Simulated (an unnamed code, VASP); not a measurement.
# Cross-check of SnSe2 between VASP and the unnamed code, part 2 of 3

Aim: how closely do two programs agree when they are given the same cell, functional and k mesh? The cell is generated by rule, not measured, and may not be a known phase. The cell is taken from a series of runs on this material, whose earlier steps may have relaxed, scaled, displaced or heated it; both programs get it as it stands.

VASP 6.6.1 and the unnamed code.

So far: The structure; the unnamed code: zone-centre phonons, PBEsol.

## (3) VASP: zone-centre phonons, PBEsol

Level of this step: PBEsol; plane waves and PAW (Sn_d, Se); invented cell (VASP).

The same cell, functional, mesh and smearing now go to VASP, with its own data sets.

Lines of VASP's logs that name or quote its potential files are left out.

File INCAR:

```
SYSTEM = SnSe2
PREC = Accurate
ENCUT = 500
EDIFF = 1E-08
NELM = 120
ISMEAR = 1
SIGMA = 0.2
LREAL = .FALSE.
ALGO = Normal
GGA = PS
NBANDS = 32
LORBIT = 11
LWAVE = .FALSE.
LCHARG = .FALSE.
ISIF = 2
IBRION = 8
LASPH = .TRUE.
GGA_COMPAT = .FALSE.
KPAR = 2
```

File POSCAR:

```
SnSe2
1.0
    3.9384490835      0.0000000000      0.0000000000
    0.0000000000      3.9384490835      0.0000000000
    0.0000000000      0.0000000000     10.9888903365
Sn Se
2 4
Direct
    0.0000000000      0.0000000000      0.0000000000
    0.5000000000      0.5000000000      0.5000000000
    0.0000000000      0.5000000000      0.8503719095
    0.5000000000      0.0000000000      0.1496280905
    0.0000000000      0.5000000000      0.3503719095
    0.5000000000      0.0000000000      0.6496280905
```

File KPOINTS:

```
Automatic mesh
0
Gamma
10 10 4
0 0 0
```

PAW data sets: Sn_d and Se (PBE family, release 64).

Started as:

```console
$ mpirun -np 2 vasp_std
```

What it wrote:

```text
[banner, memory and clock lines left out]
running    2 mpi-ranks, on    1 nodes
 distrk:  each k-point on    1 cores,    2 groups
 distr:  one band on    1 cores,    1 groups

 POSCAR found type information on POSCAR SnSe
 POSCAR found :  2 types and       6 ions
|                                                                             |
|               ----> ADVICE to this user running VASP <----                  |
|                                                                             |
|     You enforced a specific xc type in the INCAR file but a different       |
|     [... a line on the potential file left out ...]
|     I HOPE YOU KNOW WHAT YOU ARE DOING!                                     |
|                                                                             |

 LDA part: xc-table for (Slater+PW92), standard interpolation
 POSCAR, INCAR and KPOINTS ok, starting setup
 FFT: planning ... GRIDC
 FFT: planning ... GRID_SOFT
 FFT: planning ... GRID
 WAVECAR not read
 entering main loop
       N       E                     dE             d eps       ncg     rms          rms(c)
DAV:   1     0.483959721067E+03    0.48396E+03   -0.23033E+04  4112   0.177E+03
DAV:   2     0.448467185471E+02   -0.43911E+03   -0.42731E+03  4216   0.468E+02
DAV:   3    -0.228921506972E+02   -0.67739E+02   -0.66318E+02  5008   0.165E+02
DAV:   4    -0.261148266847E+02   -0.32227E+01   -0.32083E+01  4552   0.403E+01
DAV:   5    -0.262156824659E+02   -0.10086E+00   -0.10081E+00  6072   0.714E+00    0.748E+00
DAV:   6    -0.255391202713E+02    0.67656E+00   -0.11609E+00  5672   0.993E+00    0.490E+00
DAV:   7    -0.254621375088E+02    0.76983E-01   -0.51205E-01  5208   0.364E+00    0.979E-01
DAV:   8    -0.254543681762E+02    0.77693E-02   -0.45970E-02  5488   0.192E+00    0.410E-01
DAV:   9    -0.254545601934E+02   -0.19202E-03   -0.55172E-03  4920   0.405E-01    0.930E-02
DAV:  10    -0.254546029029E+02   -0.42710E-04   -0.28667E-04  5936   0.125E-01    0.435E-02
DAV:  11    -0.254546670481E+02   -0.64145E-04   -0.85016E-05  4656   0.551E-02    0.818E-03
DAV:  12    -0.254546686098E+02   -0.15617E-05   -0.51180E-06  5008   0.127E-02    0.883E-03
DAV:  13    -0.254546691407E+02   -0.53085E-06   -0.24119E-06  4456   0.852E-03    0.183E-03
DAV:  14    -0.254546691195E+02    0.21231E-07   -0.23292E-07  4408   0.250E-03    0.964E-04
DAV:  15    -0.254546690943E+02    0.25177E-07   -0.31268E-08  4024   0.128E-03    0.305E-04
DAV:  16    -0.254546691005E+02   -0.61937E-08   -0.57964E-09  2960   0.498E-04
   1 F= -.25454669E+02 E0= -.25456733E+02  d E =0.619146E-02
 Linear response reoptimize wavefunctions to high precision
DAV:   1    -0.254546690995E+02    0.10132E-08   -0.14873E-09  2744   0.356E-04
DAV:   2    -0.254546690995E+02   -0.44565E-10   -0.43846E-10  2664   0.178E-04
 Linear response DOF=           5
 Linear response progress:
  Degree of freedom:   1/  5
       N       E                     dE             d eps       ncg     rms          rms(c)
RMM:   1    -0.211649280836E+00   -0.21165E+00    0.87779E-01 10354   0.119E+01
RMM:   2    -0.217453930211E+00   -0.58046E-02   -0.17953E-02 15101   0.803E-01    0.809E-02
RMM:   3    -0.217444367091E+00    0.95631E-05   -0.13833E-03 16873   0.210E-01    0.438E-02
RMM:   4    -0.217231737317E+00    0.21263E-03   -0.90672E-05 16770   0.638E-02    0.175E-02
RMM:   5    -0.217154263751E+00    0.77474E-04    0.54927E-06 16466   0.217E-02    0.400E-03
RMM:   6    -0.217156284474E+00   -0.20207E-05    0.91330E-06 17573   0.756E-03    0.182E-03
RMM:   7    -0.217161193239E+00   -0.49088E-05    0.62177E-06 16929   0.263E-03    0.577E-04
RMM:   8    -0.217163445291E+00   -0.22521E-05    0.25545E-06 17147   0.106E-03    0.651E-05
RMM:   9    -0.217163015622E+00    0.42967E-06    0.14049E-06 17344   0.463E-04    0.265E-05
RMM:  10    -0.217162928468E+00    0.87154E-07    0.78794E-07 17952   0.235E-04    0.893E-06
RMM:  11    -0.217162905359E+00    0.23109E-07    0.40640E-07 17977   0.134E-04    0.432E-06
RMM:  12    -0.217162938587E+00   -0.33228E-07    0.20166E-07 18155   0.879E-05    0.183E-06
RMM:  13    -0.217162936003E+00    0.25835E-08    0.13209E-07 18150   0.659E-05    0.190E-06
RMM:  14    -0.217162946630E+00   -0.10627E-07    0.53678E-08 16589   0.544E-05    0.277E-06
RMM:  15    -0.217162928862E+00    0.17768E-07    0.56808E-08 16914   0.486E-05    0.156E-06
RMM:  16    -0.217162922432E+00    0.64296E-08    0.32567E-08 16649   0.451E-05    0.119E-06
 first order change of Fermi-energy   0.20887E-04
 force on displaced ion       1 direction 1 :  -6.905   0.000  -0.000
 Linear response progress:
  Degree of freedom:   2/  5
       N       E                     dE             d eps       ncg     rms          rms(c)
RMM:   1    -0.228739833443E+00   -0.22874E+00    0.69483E-01  8500   0.107E+01
RMM:   2    -0.234000657672E+00   -0.52608E-02   -0.17950E-02 12239   0.803E-01    0.110E-01
RMM:   3    -0.233571684199E+00    0.42897E-03   -0.14680E-03 12961   0.209E-01    0.681E-02
RMM:   4    -0.233063534960E+00    0.50815E-03   -0.25734E-04 13308   0.847E-02    0.251E-02
RMM:   5    -0.232925205780E+00    0.13833E-03   -0.73310E-05 13617   0.335E-02    0.698E-03
RMM:   6    -0.232961303462E+00   -0.36098E-04   -0.33144E-05 13850   0.108E-02    0.218E-03
RMM:   7    -0.232982044473E+00   -0.20741E-04   -0.83726E-06 13929   0.414E-03    0.103E-03
RMM:   8    -0.232982957202E+00   -0.91273E-06   -0.96040E-06 13833   0.171E-03    0.279E-04
RMM:   9    -0.232986439594E+00   -0.34824E-05   -0.33952E-06 14031   0.714E-04    0.601E-05
RMM:  10    -0.232986414252E+00    0.25342E-07   -0.17582E-07 14163   0.310E-04    0.374E-05
RMM:  11    -0.232986619996E+00   -0.20574E-06   -0.28516E-07 14769   0.151E-04    0.682E-06
RMM:  12    -0.232986617756E+00    0.22402E-08   -0.45722E-07 14920   0.862E-05    0.452E-06
RMM:  13    -0.232986629056E+00   -0.11301E-07   -0.12610E-07 14898   0.610E-05    0.181E-06
RMM:  14    -0.232986626824E+00    0.22318E-08   -0.97116E-08 14591   0.503E-05    0.811E-07
 first order change of Fermi-energy   0.97622E-05
 force on displaced ion       1 direction 3 :   0.000   0.000 -16.566
 Linear response progress:
  Degree of freedom:   3/  5
       N       E                     dE             d eps       ncg     rms          rms(c)
RMM:   1    -0.843097262073E-01   -0.84310E-01    0.53176E-02 17028   0.993E-01
RMM:   2    -0.833333452895E-01    0.97638E-03   -0.32601E-03 14059   0.204E-01    0.601E-02
RMM:   3    -0.833202662760E-01    0.13079E-04   -0.28401E-04 16196   0.706E-02    0.347E-02
RMM:   4    -0.833763228430E-01   -0.56057E-04   -0.41893E-05 15751   0.273E-02    0.847E-03
RMM:   5    -0.834267386129E-01   -0.50416E-04   -0.37574E-06 16558   0.842E-03    0.265E-03
RMM:   6    -0.834433059295E-01   -0.16567E-04   -0.38864E-07 15818   0.270E-03    0.506E-04
RMM:   7    -0.834418440362E-01    0.14619E-05    0.68712E-10 16903   0.742E-04    0.249E-04
RMM:   8    -0.834412359662E-01    0.60807E-06    0.61495E-08 16470   0.258E-04    0.336E-05
RMM:   9    -0.834412119450E-01    0.24021E-07    0.12088E-07 18009   0.883E-05    0.163E-05
RMM:  10    -0.834413463242E-01   -0.13438E-06    0.11488E-07 16859   0.549E-05    0.646E-06
RMM:  11    -0.834413325621E-01    0.13762E-07    0.18678E-07 17648   0.357E-05    0.249E-06
RMM:  12    -0.834413330606E-01   -0.49846E-09    0.46142E-08 14128   0.311E-05    0.565E-07
 first order change of Fermi-energy  -0.31962E-04
 force on displaced ion       3 direction 1 :  -0.674   0.000  -0.001
 Linear response progress:
  Degree of freedom:   4/  5
       N       E                     dE             d eps       ncg     rms          rms(c)
RMM:   1    -0.849007233172E-01   -0.84901E-01    0.62281E-02 17550   0.129E+00
RMM:   2    -0.818433528089E-01    0.30574E-02   -0.37904E-03 14123   0.315E-01    0.101E-01
RMM:   3    -0.820788425580E-01   -0.23549E-03   -0.43132E-04 15671   0.102E-01    0.515E-02
RMM:   4    -0.823569348012E-01   -0.27809E-03   -0.12314E-04 16052   0.516E-02    0.883E-03
RMM:   5    -0.823367807419E-01    0.20154E-04   -0.56151E-06 16547   0.123E-02    0.362E-03
RMM:   6    -0.823202673652E-01    0.16513E-04   -0.60145E-07 16563   0.371E-03    0.161E-03
RMM:   7    -0.823229582677E-01   -0.26909E-05   -0.89949E-08 16616   0.115E-03    0.391E-04
RMM:   8    -0.823229054214E-01    0.52846E-07   -0.24645E-08 17077   0.339E-04    0.479E-05
RMM:   9    -0.823228735225E-01    0.31899E-07    0.69355E-08 17172   0.116E-04    0.243E-05
RMM:  10    -0.823228600570E-01    0.13465E-07    0.10991E-08 17925   0.495E-05    0.555E-06
RMM:  11    -0.823228782838E-01   -0.18227E-07   -0.43057E-08 17239   0.321E-05    0.157E-06
RMM:  12    -0.823228735561E-01    0.47277E-08   -0.12703E-08 16769   0.269E-05    0.638E-07
 first order change of Fermi-energy   0.95224E-04
 force on displaced ion       3 direction 2 :   0.000  -7.735  -0.002
 Linear response progress:
  Degree of freedom:   5/  5
       N       E                     dE             d eps       ncg     rms          rms(c)
RMM:   1    -0.104211911308E+00   -0.10421E+00    0.69115E-02 14592   0.132E+00
RMM:   2    -0.101083260013E+00    0.31287E-02   -0.37806E-03 11414   0.343E-01    0.958E-02
RMM:   3    -0.101091845388E+00   -0.85854E-05   -0.42148E-04 12127   0.130E-01    0.509E-02
RMM:   4    -0.101159380012E+00   -0.67535E-04   -0.17950E-04 13117   0.655E-02    0.131E-02
RMM:   5    -0.101156675399E+00    0.27046E-05   -0.26263E-05 13133   0.169E-02    0.556E-03
RMM:   6    -0.101142641546E+00    0.14034E-04   -0.33022E-06 13411   0.563E-03    0.151E-03
RMM:   7    -0.101141479645E+00    0.11619E-05   -0.21839E-06 13645   0.167E-03    0.474E-04
RMM:   8    -0.101142948127E+00   -0.14685E-05   -0.12486E-06 13186   0.578E-04    0.184E-04
RMM:   9    -0.101143556046E+00   -0.60792E-06   -0.67638E-07 13105   0.286E-04    0.636E-05
RMM:  10    -0.101143529229E+00    0.26817E-07   -0.69789E-07 14275   0.128E-04    0.195E-05
RMM:  11    -0.101143484849E+00    0.44380E-07   -0.28599E-07 13775   0.691E-05    0.631E-06
RMM:  12    -0.101143504968E+00   -0.20119E-07   -0.28203E-07 14789   0.439E-05    0.216E-06
RMM:  13    -0.101143514665E+00   -0.96972E-08   -0.19693E-07 14281   0.355E-05    0.726E-07
RMM:  14    -0.101143513019E+00    0.16466E-08   -0.18856E-07 12804   0.324E-05    0.252E-07
RMM:  15    -0.101143512285E+00    0.73337E-09   -0.17663E-07  9502   0.317E-05    0.856E-08
 first order change of Fermi-energy  -0.41292E+00
 force on displaced ion       3 direction 3 :   0.000   0.000  -8.799
 Linear response finished
```

(Part 2 of 3 ends here.)

[Lines on the potential files, build, host, timing and source positions are cut from VASP's logs without a mark.]

[Logs are printed without paths, hosts, clocks, repeated set-up lines and the standing remarks that a program may print on its own settings, such as how far it seeks lower states.]

[Hosts, paths, dates, database ids (printed as entryN), source tags and the programs' standing remarks are cut or masked in the printed files.]

[VASP runs that did not converge can be left out without a line of their own.]
